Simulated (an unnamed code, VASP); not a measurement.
# Cross-check of PtSeS (2H PtSSe monolayer) between VASP and the unnamed code, part 2 of 2

One calculation is typed for both programs; each brings its own data sets. How far apart do they land? Of the first pair: The structure shown is the start of the unnamed-code relaxation below; VASP solves that cell, so the two are compared at the walk's first step.

VASP 6.6.1 and the unnamed code.

So far. Step 4 (Comparison): The forces differ by 15 meV/Å r.m.s., which is 22.2 % of the r.m.s. force of 0.068 eV/Å (both taken over all components). Where the cell holds vacuum, a pressure given here is an average over it and none of the material. Step 6 (unnamed code: relaxation, PBE): This is the run of step 2 again, met here at its other cell.

### 8. Comparison

What differs besides the data sets and the points named for the pairs above, as far as they apply: the data sets hold 40 valence electrons in the unnamed code (on its default PAW (the set named soft_2) files) and 22 in VASP; the cutoff is 420 eV in the unnamed code and 500 eV in VASP; the unnamed code's pressure holds a Pulay correction, VASP's none. Total energies have different zeros and are not compared.

Compared:

| quantity | unnamed code | VASP | difference |
| --- | --- | --- | --- |
| pressure (GPa) | -0.02 | -0.09 | +0.07 |

The largest component of a force difference here is 36 meV/Å. Where the cell holds vacuum, a pressure given here is an average over it and none of the material.

### 9. The unnamed code: relaxation, PBE

The two programs are compared at the cell with which this relaxation starts, whose forces are those of its first step.

The structure compared here is the start of the unnamed-code relaxation; VASP solves that cell, so the two are compared at the walk's first step.

Contents of input.yaml:

```yaml
crystal:
  lattice:
    - [3.16589, 0.0, 0.0]
    - [-1.582945, 2.741741, 0.0]
    - [0.0, 0.0, 16.21]
  atoms:
    - { symbol: Pt, position: [0.0, 0.0, 0.50458064] }
    - { symbol: S, position: [0.33333333, 0.66666667, 0.59685141] }
    - { symbol: Se, position: [0.33333333, 0.66666667, 0.39856795] }
kpoints:
  mp_grid: { grid: [6, 6, 1] }
scf:
  occupations: { method: fermi_dirac, width: 0.05 }
  max_iter: 100
hamiltonian:
  xc: pbe
relax:
  adjacent_minimum: "off"
  f_tol: 0.05
  max_steps: 40
  cell: { fix: [c, alpha, beta] }
```

Command:

```console
dft run input.yaml --threads 4 --pin off --max-ram 10240MiB --backend cpu --events-out ev --progress --plain --runs-dir out
```

Numbers of over 12 decimals in the logs are rounded to 6 here.

What it wrote:

```text
[...]
Crystal: 3 atoms, lattice volume = 140.704 Å³
Basis set: ecut = 420 eV, 2731 PW (Γ), exchange–correlation on 48×48×240 points (8 copies of the dense FFT grid, shifted against one another)
Bands: 24, of which v1, the nominal top of the filled ones, is band 20 counted from 1 (19 counted from 0)
Symmetry: 6 space group operations
[...]
k-points: 7 of 36 (time reversal used)
[...]
P = ⅓ Tr σ = 0.0094 GPa (0.094 kbar)
--- Relaxed structure (8 steps of the walk, 8 accepted, 2 SCFs on fresh bases) ---
[...]
cell:  # Å, volume = 173.7850 Å³
    - [3.518433, 0.0, 0]
    - [-1.759217, 3.047052, 0]
    - [0, 0, 16.21]
  atoms:
    - { symbol: Pt, position: [-3.700743401630845e-17, -2.4671622953265834e-17, 0.506268] }
    - { symbol: S, position: [0.333333, 0.666667, 0.587282] }
    - { symbol: Se, position: [0.333333, 0.666667, 0.406450] }
[key lines of the parts left out:]
SCF converged after 8 iterations
Free energy (F): -18893.751064 eV
Fermi energy:    0.808629 eV
```

Wall time 6.1 s (4 threads of Arm Neoverse V2, shared host); peak memory 0.44 GiB.

### 10. VASP: single point, PBE, start cell, pair 3

The same cell, functional, mesh and smearing now go to VASP, with its own data sets.

Contents of INCAR:

```
SYSTEM = PtSeS
PREC = Accurate
ENCUT = 400
EDIFF = 1E-06
NELM = 120
ISMEAR = -1
SIGMA = 0.05
LREAL = .FALSE.
ALGO = Normal
GGA = PE
NBANDS = 17
LASPH = .TRUE.
LORBIT = 11
LWAVE = .FALSE.
LCHARG = .FALSE.
ISIF = 2
GGA_COMPAT = .FALSE.
```

Contents of POSCAR:

```
PtSeS
1.0
    3.1658900000      0.0000000000      0.0000000000
   -1.5829450000      2.7417410000      0.0000000000
    0.0000000000      0.0000000000     16.2100000000
Pt S Se
1 1 1
Direct
    0.0000000000      0.0000000000      0.5045806292
    0.3333332725      0.6666665451      0.5968513880
    0.3333332725      0.6666665451      0.3985679210
```

Contents of KPOINTS:

```
Automatic mesh
0
Gamma
6 6 1
0 0 0
```

Potentials, in the order of the species: Pt, S and Se (PBE family, release 64).

Command:

```console
mpirun -np 1 vasp_std
```

What it wrote:

```text
[... set-up lines as in an earlier step ...]
 entering main loop
       N       E                     dE             d eps       ncg     rms          rms(c)
DAV:   1     0.136059905329E+03    0.13606E+03   -0.77986E+03   246   0.841E+02
DAV:   2    -0.348023081821E+01   -0.13954E+03   -0.13594E+03   306   0.192E+02
DAV:   3    -0.133202024227E+02   -0.98400E+01   -0.96580E+01   305   0.563E+01
DAV:   4    -0.134914387834E+02   -0.17124E+00   -0.17039E+00   315   0.823E+00
[...]
DAV:  21    -0.126925896970E+02   -0.12481E-05   -0.21528E-08   224   0.643E-04    0.588E-04
DAV:  22    -0.126925907524E+02   -0.10554E-05   -0.41089E-08   205   0.715E-04    0.161E-04
DAV:  23    -0.126925908763E+02   -0.12390E-06   -0.33697E-09   207   0.217E-04
   1 F= -.12692591E+02 E0= -.12682924E+02  d E =-.193342E-01
```

Hardware: 1 MPI rank of Intel Xeon Platinum 8488C (Sapphire Rapids), shared host.

From OUTCAR (step 10):

```text
  Total        7.0872334      7.0872325      3.7590888      0.0000000      0.0000000      0.0000000
  in kB       80.7015831     80.7015733     42.8043499      0.0000000      0.0000000      0.0000000
  external PRESSURE =      68.0691688 kB  Pullay stress =       0.0000000 kB

 POSITION                                       TOTAL-FORCE (eV/Angst)
 -----------------------------------------------------------------------------------
      0.00000      0.00000      8.17925        -0.000000      0.000000      0.734169
     -0.00000      1.82783      9.67496        -0.000000     -0.000000      0.786195
     -0.00000      1.82783      6.46079         0.000000      0.000000     -1.520364
 -----------------------------------------------------------------------------------
    total drift:                                0.000000      0.000276     -0.000073

  FREE ENERGIE OF THE ION-ELECTRON SYSTEM (eV)
  ---------------------------------------------------
  free  energy   TOTEN  =       -12.6925908763 eV

  energy  without entropy=      -12.6732566471  energy(sigma->0) =      -12.68292376

[... 3 further parts left out ...]
[key lines of the parts left out:]
E-fermi :   0.0034
```

### 11. Comparison

What differs besides the data sets and the points named for the pairs above, as far as they apply: the data sets hold 40 valence electrons in the unnamed code (on its default PAW (the set named soft_2) files) and 22 in VASP. Total energies have different zeros and are not compared.

Forces (eV/Å; atoms numbered as in POSCAR):

```
atom       unnamed x, y, z          VASP x, y, z
 Pt1   0.000, 0.000, 0.688   0.000, 0.000, 0.734
  S2   0.000, 0.000, 0.824   0.000, 0.000, 0.786
 Se3  0.000, 0.000, -1.512  0.000, 0.000, -1.520
```

The forces differ by 20 meV/Å r.m.s., which is 3.2 % of the r.m.s. force of 0.621 eV/Å (both taken over all components). Where the cell holds vacuum, a pressure given here is an average over it and none of the material.

### 12. Outcome

```yaml
r_m_s_force_difference_single_point_pbe_start_cell_pair_1: 15 meV/Å
r_m_s_force_difference_single_point_pbe_cell_relaxed_in_part_pair_2: 15 meV/Å
r_m_s_force_difference_single_point_pbe_start_cell_pair_3: 3.2 % of the r.m.s. force
```

In words: The r.m.s. force difference is 15 meV/Å (single point, PBE, cell relaxed in part, pair 2), beyond the 12 meV/Å picked in this series as the mark of a large difference. The data sets hold unlike numbers of valence electrons (40 in the unnamed code and 22 in VASP), so part of the differences may come from the potentials. For single point, PBE, start cell, pair 1, no further run moves any of the tabulated differences by more than a quarter of its size. What causes the difference of the single point, PBE, cell relaxed in part, pair 2 pair stays open here. What causes the difference of the single point, PBE, start cell, pair 3 pair stays open here. 1 further pair of this series is not shown here. Such differences can come from data sets, numerical settings and the points named under the comparisons, not from the functional's error against experiment.

[Lines on the potential files, build, host, timing and source positions are cut from VASP's logs without a mark.]

[Logs are printed without paths, hosts, clocks, repeated set-up lines and the standing remarks that a program may print on its own settings, such as how far it seeks lower states.]

[Hosts, paths, dates, database ids (printed as entryN), source tags and the programs' standing remarks are cut or masked in the printed files.]

[VASP runs that did not converge can be left out without a line of their own.]
